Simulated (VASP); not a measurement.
# Molecules with fluorine: harmonic vibrations of a molecule

PBE, harmonic vibrations, VASP 6.6.1. k mesh: 1 × 1 × 1; ENCUT (eV): 400.

| System | SMILES | Zero-point energy (eV) | Vibrational entropy at 298 K (meV/K) |
|---|---|---|---|
| SiH₃F | F[SiH3] | 0.722 | 0.050 |
| SiHF₃ | F[SiH](F)F | 0.469 | 0.211 |
| GeSiH₅F | F[SiH2][GeH3] | 1.133 | 0.502 |
| SiCH₅F | C[SiH2]F | 1.490 | 0.294 |
| SiNH₂F | N[Si]F | 0.750 | 0.155 |
| SiHOF₃ | O[Si](F)(F)F | 0.617 | 0.452 |
| B₂SiH₃OF | FB1BO[SiH2]1 | 1.066 | 0.446 |
| AlH₂SF | [F][AlH][SH] | 0.497 | 0.281 |

## Input for SiH₃F

INCAR.step1:
```
ALGO = Normal
EDIFF = 1E-8
EDIFFG = -0.002
ENCUT = 400
IBRION = 2
ISIF = 2
ISMEAR = 0
ISYM = 0
LASPH = True
LCHARG = False
LREAL = False
LWAVE = False
NELM = 100
NSW = 60
POTIM = 0.5
PREC = Accurate
SIGMA = 0.01
```

INCAR.step2, as INCAR.step1 but for:
```
- EDIFFG = -0.002
- IBRION = 2
- ISIF = 2
- NSW = 60
- POTIM = 0.5
+ IBRION = 5
+ NFREE = 2
+ NSW = 1
+ POTIM = 0.015
```

KPOINTS:
```
k-points
0
Gamma
  1 1 1
```

POSCAR.step1:
```
SiH3F
1.0
   12.0000000000      0.0000000000      0.0000000000
    0.0000000000     12.0000000000      0.0000000000
    0.0000000000      0.0000000000     12.0000000000
F Si H
1 1 3
Direct
    0.4112875000      0.5163375000      0.5987375000
    0.5211125000      0.5011625000      0.5246791700
    0.4868541700      0.4867208300      0.4069291700
    0.5815541700      0.4012791700      0.5648708300
    0.5908791700      0.6022208300      0.5375208300
```

Commands (each step's output is kept before the next begins):
```
cat potpaw_PBE.64/F/POTCAR potpaw_PBE.64/Si/POTCAR potpaw_PBE.64/H/POTCAR > POTCAR
cp INCAR.step1 INCAR
cp POSCAR.step1 POSCAR
mpirun -np 4 vasp_gam > vasp.out
cp CONTCAR POSCAR
cp INCAR.step2 INCAR
mpirun -np 4 vasp_gam > vasp.out
```

Run times: 8 timed runs behind this (inputs of 5 to 8 atoms) took 15 to 40 min of wall time each (median 23 min), on 4 to 8 MPI ranks of various AMD EPYC and Intel Xeon processors. The hosts were shared, so the times are rough.
